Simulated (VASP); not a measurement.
Method: vdW-DF-cx, VASP's PBE PAW potentials (set 64) (plane waves; VASP).

VASP input:

### INCAR
```
SYSTEM  =  HgS
PREC  =  Accurate; ENCUT  =  520; LREAL  =  .FALSE.
LASPH  =  .TRUE.
EDIFF  =  1E-6; NELM  =  100; ALGO  =  Normal
LMAXMIX  =  6
ISMEAR  =  1; SIGMA  =  0.1
GGA  =  CX; LUSE_VDW  =  .TRUE.; AGGAC  =  0.0
IBRION  =  2; NSW  =  60; ISIF  =  3
EDIFFG  =  -0.01
LWAVE  =  .FALSE.; LCHARG  =  .FALSE.
```

File POSCAR:
```
HgS
1
    0.0000000000     2.9577339118     2.9577339118
    2.9577339118     0.0000000000     2.9577339118
    2.9577339118     2.9577339118    -0.0000000000
Hg S
1 1
Direct
  0.0000000000   0.0000000000   0.0000000000
  0.2500000000   0.2500000000   0.2500000000
```

KPOINTS:
```
Regular mesh
0
G
10 10 10
```

POTCAR, in this order: Hg S (PBE.64 set). Program: vasp_std.

The run wrote:

**OSZICAR**
```
       N       E                     dE             d eps       ncg     rms          rms(c)
DAV:   1     0.119213517106E+03    0.11921E+03   -0.88476E+03  1230   0.125E+03
DAV:   2     0.414831698463E+01   -0.11507E+03   -0.10879E+03  1377   0.286E+02
DAV:   3    -0.839038483101E+00   -0.49874E+01   -0.49610E+01  1462   0.613E+01
DAV:   4    -0.878246655038E+00   -0.39208E-01   -0.39200E-01  1342   0.568E+00
DAV:   5    -0.878814993863E+00   -0.56834E-03   -0.56833E-03  1497   0.684E-01    0.101E+01
DAV:   6    -0.475499678840E+00    0.40332E+00   -0.88190E-01  1823   0.148E+01    0.769E+00
DAV:   7    -0.469062538792E+00    0.64371E-02   -0.16306E-01  1252   0.342E+00    0.351E+00
DAV:   8    -0.466832664858E+00    0.22299E-02   -0.19597E-02  1332   0.208E+00    0.275E-01
DAV:   9    -0.466500932452E+00    0.33173E-03   -0.29162E-03  1397   0.923E-01    0.878E-02
DAV:  10    -0.466513437160E+00   -0.12505E-04   -0.24934E-04  1327   0.215E-01    0.641E-02
DAV:  11    -0.466516405764E+00   -0.29686E-05   -0.19167E-05  1367   0.364E-02    0.694E-02
DAV:  12    -0.466521103001E+00   -0.46972E-05   -0.43793E-06  1377   0.157E-02    0.838E-02
DAV:  13    -0.466643852957E+00   -0.12275E-03   -0.36357E-04  1227   0.115E-01    0.401E-01
DAV:  14    -0.466562643099E+00    0.81210E-04   -0.68607E-05  1252   0.773E-02    0.211E-01
DAV:  15    -0.466536121293E+00    0.26522E-04   -0.62940E-05  1237   0.496E-02    0.422E-02
DAV:  16    -0.466534938176E+00    0.11831E-05   -0.29573E-06  1357   0.118E-02    0.126E-02
DAV:  17    -0.466534743555E+00    0.19462E-06   -0.59519E-07   641   0.540E-03
   1 F= -.46653474E+00 E0= -.46660047E+00  d E =-.466535E+00
```

File OUTCAR:
```
------------------------ aborting loop because EDIFF is reached ----------------------------------------
  FORCE on cell =-STRESS in cart. coord.  units (eV):
  Direction    XX          YY          ZZ          XY          YZ          ZX
  --------------------------------------------------------------------------------------
  Total       -0.0027186     -0.0027186     -0.0027186      0.0000000      0.0000000      0.0000000
  in kB       -0.0841692     -0.0841692     -0.0841692      0.0000000      0.0000000      0.0000000
  external PRESSURE =      -0.0841692 kB  Pullay stress =       0.0000000 kB
  volume of cell :       51.75
      direct lattice vectors                 reciprocal lattice vectors
     0.000000000  2.957733912  2.957733912    -0.169048337  0.169048337  0.169048337
     2.957733912  0.000000000  2.957733912     0.169048337 -0.169048337  0.169048337
     2.957733912  2.957733912  0.000000000     0.169048337  0.169048337 -0.169048337
  FREE ENERGIE OF THE ION-ELECTRON SYSTEM (eV)
  ---------------------------------------------------
  free  energy   TOTEN  =        -0.4665347436 eV

  energy  without entropy=       -0.4667319154  energy(sigma->0) =       -0.46660047

 reached required accuracy - stopping structural energy minimisation
```
(Selected blocks of OUTCAR.)

OUTCAR:
```
 val. band max:        1.6185037382   @ k =   0.1000   0.0000   0.0000

 cond. band min:       1.7130433922   @ k =   0.0000   0.0000   0.0000


 Fermi energy:         1.7086851715

 k-point     1 :       0.0000    0.0000    0.0000
  band No.  band energies     occupation
      1     -11.3153      2.00000
      2      -5.1919      2.00000
      3      -5.1919      2.00000
      4      -5.1919      2.00000
      5      -4.3478      2.00000
      6      -4.3478      2.00000
      7       1.1373      2.00000
      8       1.7130      0.92631
      9       1.7130      0.92631
     10       1.7130      0.92631
     11       7.7198      0.00000
     12       7.7198      0.00000
     13       7.7198      0.00000

 k-point     2 :       0.1000    0.0000    0.0000
  band No.  band energies     occupation
      1     -11.2683      2.00000
      2      -5.1768      2.00000
      3      -5.1690      2.00000
      4      -5.1690      2.00000
      5      -4.3497      2.00000
      6      -4.3497      2.00000
      7       0.4269      2.00000
      8       1.6185      2.02342
      9       1.6185      2.02342
     10       2.2742     -0.00000
     11       7.4192      0.00000
     12       7.8528      0.00000
     13       7.8528      0.00000

 k-point     3 :       0.2000    0.0000    0.0000
  band No.  band energies     occupation
      1     -11.1429      2.00000
      2      -5.1121      2.00000
      3      -5.1121      2.00000
      4      -5.1024      2.00000
      5      -4.3484      2.00000
      6      -4.3484      2.00000
      7      -0.6372      2.00000
      8       1.3799      2.00003
      9       1.3799      2.00003
     10       2.8472     -0.00000
     11       7.1746      0.00000
     12       8.1465      0.00000
     13       8.1465      0.00000

 k-point     4 :       0.3000    0.0000    0.0000
  band No.  band energies     occupation
      1     -10.9833      2.00000
      2      -5.0508      2.00000
      3      -5.0508      2.00000
...
```

Unless said otherwise, spin-orbit coupling is left out, though it shifts the bands of the heavy elements here.

The compound is HgS in the zinc blende structure, metacinnabar; cinnabar is the stable form. It was relaxed first. The start is the result of an earlier pass.
